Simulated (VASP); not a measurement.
Wanted: the native input for a VASP 6.6.1 run.

* Task: single point
* Functional: r2SCAN
* Potentials or basis: VASP PAW PBE potentials, release 64 (Zn, Hg, O)
* Cutoff: 520 eV
* k mesh: 4 × 4 × 4
* Occupations: fermi-dirac, width 0.02 eV
* Spin: no spin polarisation
* Dipole correction: no
* Further INCAR settings: ALGO = Normal; EDIFF = 1e-06; NBANDS = 26

ZnHgO2:

```
Zn Hg O
1.0
     1.66485    0.96120    5.92970
    -1.66485    0.96120    5.92970
     0.00000   -1.92241    5.92970
Zn Hg O
1 1 2
Direct
  0.99887 0.99887 0.99887
  0.49148 0.49148 0.49148
  0.36782 0.36782 0.36782
  0.89183 0.89183 0.89183
```

The cell was built by a generator and needn't be a form met in nature.

One way to write it, as run:

POSCAR

```
ZnHgO2
1.0
    1.6648547800      0.9612043554      5.9297019850
   -1.6648547800      0.9612043554      5.9297019850
    0.0000000000     -1.9224087108      5.9297019850
Zn Hg O
1 1 2
Direct
    0.9988710770     -0.0011289230     -0.0011289230
    0.4914754384      0.4914754384      0.4914754384
    0.3678221914      0.3678221914      0.3678221914
    0.8918312932      0.8918312932      0.8918312932
```

INCAR.step1

```
SYSTEM = ZnHgO2
  PREC = Accurate
  ENCUT = 520
  ISMEAR = -1
  SIGMA = 0.02
  LREAL = .FALSE.
  LASPH = .TRUE.
  NELM = 80
  NBANDS = 26
  GGA = PE
  ALGO = Normal
  EDIFF = 1E-4
  LWAVE = .TRUE.
  LCHARG = .FALSE.
```

INCAR.step2

```
SYSTEM = ZnHgO2
  PREC = Accurate
  ENCUT = 520
  EDIFF = 1E-6
  ISMEAR = -1
  SIGMA = 0.02
  LREAL = .FALSE.
  LASPH = .TRUE.
  NELM = 80
  ALGO = Normal
  ISIF = 2
  LWAVE = .FALSE.
  LCHARG = .TRUE.
  METAGGA = R2SCAN
  LMIXTAU = .TRUE.
  LELF = .TRUE.
  LVHAR = .TRUE.
  NBANDS = 26
  ISTART = 1
```

KPOINTS

```
Automatic mesh
0
G
  4 4 4
  0 0 0
```

Potentials or basis: VASP PAW PBE potentials, release 64 (Zn, Hg, O).

The run is started by

```console
$ cat potpaw_PBE.64/Zn/POTCAR potpaw_PBE.64/Hg/POTCAR potpaw_PBE.64/O/POTCAR > POTCAR
$ cp INCAR.step1 INCAR
$ mpirun -np 1 vasp_std > vasp.out
$ cp INCAR.step2 INCAR
$ mpirun -np 1 vasp_std > vasp.out
```

Results of the run:

* Pressure: 1.5 GPa
* Largest force: 0.072 eV/Å
* Band gap on the k mesh: none (metal or under the smearing width)

Caveat: the k mesh is coarse (spacing up to 0.55 Å⁻¹), so the values aren't converged; the PAW data sets were made with another functional, which shifts forces and pressure a little.

Wall time 2.4 min on 1 thread of Intel(R) Xeon(R) Platinum 8488C (Sapphire Rapids), on a shared host, peak memory 0.36 GiB.
